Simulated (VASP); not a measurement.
Crystal: Be3V.

```
Be V
1.0
     3.33339    0.00000    0.00000
     0.00000    3.33339    0.00000
     0.00000    0.00000    3.33339
Be V
3 1
Direct
  0.00000 0.50000 0.50000
  0.50000 0.00000 0.50000
  0.50000 0.50000 0.00000
  0.00000 0.00000 0.00000
```

The cell was built by a generator and needn't be a form met in nature.

| Quantity | Value |
| --- | --- |
| Program | VASP 6.6.1 |
| Task | relaxation of cell and atoms |
| Functional | PBE |
| Potentials or basis | VASP PAW PBE potentials, release 64 (Be, V_sv) |
| Cutoff | 600 eV |
| k mesh | 8 × 8 × 8 |
| Occupations | methfessel-paxton, width 0.1 eV |
| Spin | collinear spin, ferromagnetic start |
| Starting moments | [0.0, 0.0, 0.0, 2.0] μB |

At the start: pressure 4.2 GPa; volume 9.26 Å³/atom.

**Question.** How do energy, volume and symmetry change on relaxing?

**Answer.** Over 3 steps the energy falls by 3.3 meV/atom and the volume is 9.52 Å³/atom (+2.8 %); space group Pm-3m (No. 221, to 0.05 Å); moment 0.01 μB per cell.

The path:
| step | energy change (eV) | largest force (eV/Å) | pressure (GPa) | volume (Å³) |
| --- | --- | --- | --- | --- |
| 1 | 0.0000 | 0.0000 | 4.21 | 37.04 |
| 2 | -0.0123 | 0.0000 | -1.19 | 38.36 |
| 3 | -0.0133 | 0.0000 | 0.04 | 38.06 |

Final structure:
```cif
data_structure
_symmetry_space_group_name_H-M 'P 1'
_symmetry_Int_Tables_number 1
_cell_length_a 3.3638
_cell_length_b 3.3638
_cell_length_c 3.3638
_cell_angle_alpha 90.000
_cell_angle_beta 90.000
_cell_angle_gamma 90.000
_cell_volume 38.06
loop_
_atom_site_label
_atom_site_type_symbol
_atom_site_fract_x
_atom_site_fract_y
_atom_site_fract_z
_atom_site_occupancy
Be1 Be 0.00000 0.50000 0.50000 1
Be2 Be 0.50000 0.00000 0.50000 1
Be3 Be 0.50000 0.50000 0.00000 1
V1 V 0.00000 0.00000 0.00000 1
```

Cost: the PBE cell relaxation behind this (4 atoms in its input) needed 90 s on one MPI rank of Intel Xeon Platinum 8488C (Sapphire Rapids). Command: `mpirun -np 1 vasp_std > vasp.out`. The host was shared, so the time is rough.
